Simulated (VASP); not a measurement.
Calculation: PBE GGA, VASP's PBE PAW potentials (set 64) (plane waves; VASP 6.6.1).

Input for VASP

KPOINTS:
```
Regular mesh
0
gamma
12 12 12
0 0 0
```

**INCAR**
```
SYSTEM = HgS
PREC = Accurate
ENCUT = 520
EDIFF = 1E-7
NELM = 100
ALGO = Normal
LREAL = .FALSE.
LASPH = .TRUE.
ISMEAR = -5
GGA = PE
LMAXMIX = 6
LWAVE = .FALSE.
LCHARG = .TRUE.
LORBIT = 11
NEDOS = 601
ISIF = 2
```

POSCAR:
```
HgS
1
    0.0000000000     3.0002722793     3.0002722793
    3.0002722793     0.0000000000     3.0002722793
    3.0002722793     3.0002722793     0.0000000000
Hg S
1 1
Direct
  0.0000000000   0.0000000000   0.0000000000
  0.2500000000   0.2500000000   0.2500000000
```

POTCAR, in this order: Hg S (PBE.64 set). Program: vasp_std.

The resulting files:

### OSZICAR
```
       N       E                     dE             d eps       ncg     rms          rms(c)
DAV:   1     0.116638471030E+03    0.11664E+03   -0.87267E+03  1896   0.124E+03
DAV:   2     0.232877676726E+00   -0.11641E+03   -0.11078E+03  2157   0.288E+02
DAV:   3    -0.496258078066E+01   -0.51955E+01   -0.51730E+01  2222   0.620E+01
DAV:   4    -0.500454314579E+01   -0.41962E-01   -0.41953E-01  2137   0.584E+00
DAV:   5    -0.500518944282E+01   -0.64630E-03   -0.64629E-03  2237   0.714E-01    0.924E+00
DAV:   6    -0.456282165212E+01    0.44237E+00   -0.94154E-01  2783   0.149E+01    0.717E+00
DAV:   7    -0.455787569608E+01    0.49460E-02   -0.17321E-01  1917   0.342E+00    0.345E+00
DAV:   8    -0.455608790987E+01    0.17878E-02   -0.18948E-02  2087   0.202E+00    0.272E-01
DAV:   9    -0.455568711585E+01    0.40079E-03   -0.30794E-03  2162   0.923E-01    0.886E-02
DAV:  10    -0.455572226753E+01   -0.35152E-04   -0.28261E-04  2017   0.207E-01    0.738E-02
DAV:  11    -0.455572695562E+01   -0.46881E-05   -0.21401E-05  2147   0.378E-02    0.773E-02
DAV:  12    -0.455572693321E+01    0.22409E-07   -0.29003E-07  2142   0.463E-03
   1 F= -.45557269E+01 E0= -.45557269E+01  d E =0.000000E+00
```

File OUTCAR:
```
------------------------ aborting loop because EDIFF is reached ----------------------------------------
  FORCE on cell =-STRESS in cart. coord.  units (eV):
  Direction    XX          YY          ZZ          XY          YZ          ZX
  --------------------------------------------------------------------------------------
  Total        0.0235406      0.0235406      0.0235406      0.0000000      0.0000000      0.0000000
  in kB        0.6982588      0.6982588      0.6982588      0.0000000      0.0000000      0.0000000
  external PRESSURE =       0.6982588 kB  Pullay stress =       0.0000000 kB
  volume of cell :       54.01
      direct lattice vectors                 reciprocal lattice vectors
     0.000000000  3.000272279  3.000272279    -0.166651541  0.166651541  0.166651541
     3.000272279  0.000000000  3.000272279     0.166651541 -0.166651541  0.166651541
     3.000272279  3.000272279  0.000000000     0.166651541  0.166651541 -0.166651541
  FREE ENERGIE OF THE ION-ELECTRON SYSTEM (eV)
  ---------------------------------------------------
  free  energy   TOTEN  =        -4.5557269332 eV

  energy  without entropy=       -4.5557269332  energy(sigma->0) =       -4.55572693

 total charge

# of ion       s       p       d       tot
------------------------------------------
    1        0.668   0.367   9.404  10.439
    2        1.346   2.295   0.000   3.641
--------------------------------------------------
tot          2.014   2.662   9.404  14.080
```
(Selected blocks of OUTCAR.)

For a metal the tetrahedron method with Blöchl corrections gives inexact stress and forces.

The compound is HgS in the zinc blende structure, metacinnabar; cinnabar is the stable form. It was relaxed first, which changed the volume by +8 %.
